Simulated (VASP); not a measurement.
All values below come from LDA (Ceperley-Alder, Perdew-Zunger), VASP's LDA PAW potentials (set 64) (plane waves; VASP 6.6.1).

The input files of a VASP run:

File POSCAR:
```
YNi2
1.0
  0.0000000000   3.5735680000   3.5735680000
  3.5735680000   0.0000000000   3.5735680000
  3.5735680000   3.5735680000   0.0000000000
Y Ni
2 4
direct
  0.5063980000   0.4977270000   0.5126130000
  0.7490330000   0.7421390000   0.7465320000
  0.1268000000   0.1255210000   0.6298730000
  0.1181070000   0.6314450000   0.1251740000
  0.1146810000   0.1261790000   0.1216710000
  0.6349800000   0.1269890000   0.1141370000
```

### INCAR
```
PREC  =  Accurate
ISIF  =  2
LASPH  =  .True.   ! aspherical one-centre terms
ISMEAR  =  -1   ! Fermi-Dirac
EDIFF  =  1E-6   ! SCF stop (eV)
ALGO  =  Normal   ! blocked Davidson
SIGMA  =  0.136
NELM  =  100
LMAXMIX  =  4   ! l cut-off of mixed one-centre charges
ENCUT  =  300
LWAVE  =  .False.
LCHARG  =  .False.
SYSTEM  =  YNi2
LREAL  =  .False.   ! projection in real space or not
```

**KPOINTS**
```
Automatic mesh
0
Gamma
 7 7 7
0 0 0
```

POTCAR, in this order: Y_sv Ni (LDA.64 set). Program: vasp_std.

Output

### OUTCAR
```
 ion  position               nearest neighbor table
   1  0.506  0.498  0.513-   6 2.87   4 2.93   3 2.93   4 2.93   5 2.96   3 2.96   5 2.96   2 2.98
                             3 2.99   6 2.99   6 3.04   5 3.04   4 3.06   2 3.12   2 3.13   2 3.16
   2  0.749  0.742  0.747-   6 2.90   3 2.91   4 2.92   5 2.92   3 2.93   4 2.96   5 2.96   6 2.97
                             1 2.98   4 2.98   6 3.00   5 3.00   3 3.03   1 3.12   1 3.13   1 3.16
   3  0.127  0.126  0.630-   5 2.46   6 2.47   4 2.50   4 2.55   6 2.59   5 2.60   2 2.91   1 2.93
                             2 2.93   1 2.96   1 2.99   2 3.03
   4  0.118  0.631  0.125-   6 2.47   5 2.48   3 2.50   3 2.55   5 2.57   6 2.58   2 2.92   1 2.93
                             1 2.93   2 2.96   2 2.98   1 3.06
   5  0.115  0.126  0.122-   6 2.44   3 2.46   4 2.48   4 2.57   3 2.60   6 2.61   2 2.92   1 2.96
                             1 2.96   2 2.96   2 3.00   1 3.04
   6  0.635  0.127  0.114-   5 2.44   3 2.47   4 2.47   4 2.58   3 2.59   5 2.61   1 2.87   2 2.90
                             2 2.97   1 2.99   2 3.00   1 3.04
  LATTYP: Found a face centered cubic cell.
 ALAT       =     7.1471360000
 Subroutine PRICEL returns:
 Original cell was already a primitive cell.
 Subroutine GETGRP returns: Found  1 space group operations
The static configuration has the point symmetry C_1 .
The dynamic configuration has the point symmetry C_1 .
 Subroutine INISYM returns: Found  1 space group operations
 Subroutine IBZKPT returns following result:
 Found    172 irreducible k-points:

 Following reciprocal coordinates:
...
```

**OSZICAR**
```
       N       E                     dE             d eps       ncg     rms          rms(c)
DAV:   1     0.386055035429E+03    0.38606E+03   -0.20173E+04 12728   0.137E+03
DAV:   2    -0.104318152533E+02   -0.39649E+03   -0.38612E+03 12753   0.386E+02
DAV:   3    -0.456213045511E+02   -0.35189E+02   -0.33040E+02 19029   0.116E+02
DAV:   4    -0.486562419975E+02   -0.30349E+01   -0.29785E+01 20121   0.257E+01
DAV:   5    -0.487247635271E+02   -0.68522E-01   -0.68469E-01 18866   0.406E+00    0.702E+01
DAV:   6    -0.631038749446E+02   -0.14379E+02   -0.16162E+02 16292   0.137E+02    0.380E+01
DAV:   7    -0.433012849756E+02    0.19803E+02   -0.10240E+02 16284   0.912E+01    0.265E+01
DAV:   8    -0.430224755828E+02    0.27881E+00   -0.97523E+00 18528   0.188E+01    0.170E+01
DAV:   9    -0.430316430903E+02   -0.91675E-02   -0.54329E-01 19460   0.110E+01    0.118E+01
DAV:  10    -0.430130495528E+02    0.18594E-01   -0.50464E-01 19035   0.131E+01    0.102E+01
DAV:  11    -0.429547463618E+02    0.58303E-01   -0.53093E-01 18165   0.823E+00    0.199E+00
DAV:  12    -0.429354175452E+02    0.19329E-01   -0.89054E-02 18949   0.258E+00    0.143E+00
DAV:  13    -0.429397402876E+02   -0.43227E-02   -0.31978E-02 18080   0.333E+00    0.133E+00
DAV:  14    -0.429351071191E+02    0.46332E-02   -0.16393E-02 19560   0.264E+00    0.956E-01
DAV:  15    -0.429309777997E+02    0.41293E-02   -0.11412E-02 18891   0.892E-01    0.130E-01
DAV:  16    -0.429311351477E+02   -0.15735E-03   -0.19798E-03 19717   0.416E-01    0.245E-01
DAV:  17    -0.429310816989E+02    0.53449E-04   -0.18005E-04 17850   0.212E-01    0.146E-01
DAV:  18    -0.429310645969E+02    0.17102E-04   -0.48413E-05 18601   0.445E-02    0.766E-02
DAV:  19    -0.429310546123E+02    0.99846E-05   -0.55380E-05 22160   0.663E-02    0.155E-02
DAV:  20    -0.429310542144E+02    0.39788E-06   -0.10060E-05 16695   0.206E-02    0.520E-03
DAV:  21    -0.429310542893E+02   -0.74891E-07   -0.30761E-07  6449   0.622E-03
   1 F= -.42931054E+02 E0= -.42810988E+02  d E =-.240132E+00
```

### OUTCAR
```
------------------------ aborting loop because EDIFF is reached ----------------------------------------
  FORCE on cell =-STRESS in cart. coord.  units (eV):
  Direction    XX          YY          ZZ          XY          YZ          ZX
  --------------------------------------------------------------------------------------
  Total       -4.5274249     -4.4776287     -4.5080806      0.3189732      0.5221035      0.5086214
  in kB      -79.4741131    -78.5999941    -79.1345440      5.5992343      9.1649692      8.9283055
  external PRESSURE =     -79.0695504 kB  Pullay stress =       0.0000000 kB
  volume of cell :       91.27
      direct lattice vectors                 reciprocal lattice vectors
     0.000000000  3.573568000  3.573568000    -0.139916185  0.139916185  0.139916185
     3.573568000  0.000000000  3.573568000     0.139916185 -0.139916185  0.139916185
     3.573568000  3.573568000  0.000000000     0.139916185  0.139916185 -0.139916185
 POSITION                                       TOTAL-FORCE (eV/Angst)
 -----------------------------------------------------------------------------------
      3.61052      3.64151      3.58831        -0.371363     -0.553336     -0.228648
      5.31987      5.34450      5.32880         0.452121      0.311755      0.320623
      2.69945      2.70402      0.90169        -0.302750     -0.212947      0.101708
      2.70383      0.86938      2.67858        -0.203998      0.181974     -0.061855
      0.88571      0.84462      0.86073         0.152335      0.415136      0.274766
      0.86168      2.67702      2.72295         0.273654     -0.142583     -0.406593
 -----------------------------------------------------------------------------------
    total drift:                                0.001014      0.000330      0.000966
  FREE ENERGIE OF THE ION-ELECTRON SYSTEM (eV)
  ---------------------------------------------------
  free  energy   TOTEN  =       -42.9310542893 eV

  energy  without entropy=      -42.6909223828  energy(sigma->0) =      -42.81098834
```
(Selected blocks of OUTCAR.)

**OUTCAR**
```
 val. band max:        6.6944902851   @ k =   0.0000   0.0000   0.0000

 cond. band min:       6.7364095768   @ k =   0.0000   0.0000   0.0000


 Fermi energy:         6.7355319690

 k-point     1 :       0.0000    0.0000    0.0000
  band No.  band energies     occupation
      1     -35.3768      2.00000
      2     -35.1163      2.00000
      3     -15.9239      2.00000
      4     -15.7085      2.00000
      5     -15.6655      2.00000
      6     -15.2540      2.00000
      7     -15.2321      2.00000
      8     -15.1160      2.00000
      9      -0.5951      2.00000
     10       3.0528      2.00000
     11       3.1759      2.00000
     12       3.1985      2.00000
     13       3.2970      2.00000
     14       4.1737      2.00000
     15       4.1756      2.00000
     16       4.2287      2.00000
     17       4.2356      2.00000
     18       4.2388      2.00000
     19       5.5219      1.99973
     20       5.5477      1.99968
     21       5.5710      1.99962
     22       5.5910      1.99956
     23       5.6238      1.99944
     24       5.6391      1.99937
     25       5.6638      1.99924
     26       5.6652      1.99924
     27       5.7549      1.99852
     28       5.7720      1.99833
     29       6.5230      1.65340
     30       6.5601      1.56830
     31       6.5922      1.48308
     32       6.6045      1.44769
     33       6.6945      1.14975
     34       6.7364      0.99677
     35       7.4478      0.01057
     36       8.2998      0.00002
     37       8.3262      0.00002

 k-point     2 :       0.1429    0.0000    0.0000
  band No.  band energies     occupation
      1     -35.3682      2.00000
      2     -35.1250      2.00000
      3     -15.9304      2.00000
      4     -15.7175      2.00000
      5     -15.6794      2.00000
      6     -15.2444      2.00000
      7     -15.2258      2.00000
      8     -15.1063      2.00000
      9      -0.3644      2.00000
     10       3.0809      2.00000
     11       3.1940      2.00000
...
```

At this cut-off the stress carries a Pulay error, which pulls relaxed volumes low.

The structure comes from a computed database's YNi2 entry (Fd-3m); how it stands against other phases isn't given here. The cell was not relaxed at this level, atoms are displaced from their ideal sites. The run is not spin-polarised, so no magnetic state was tried.
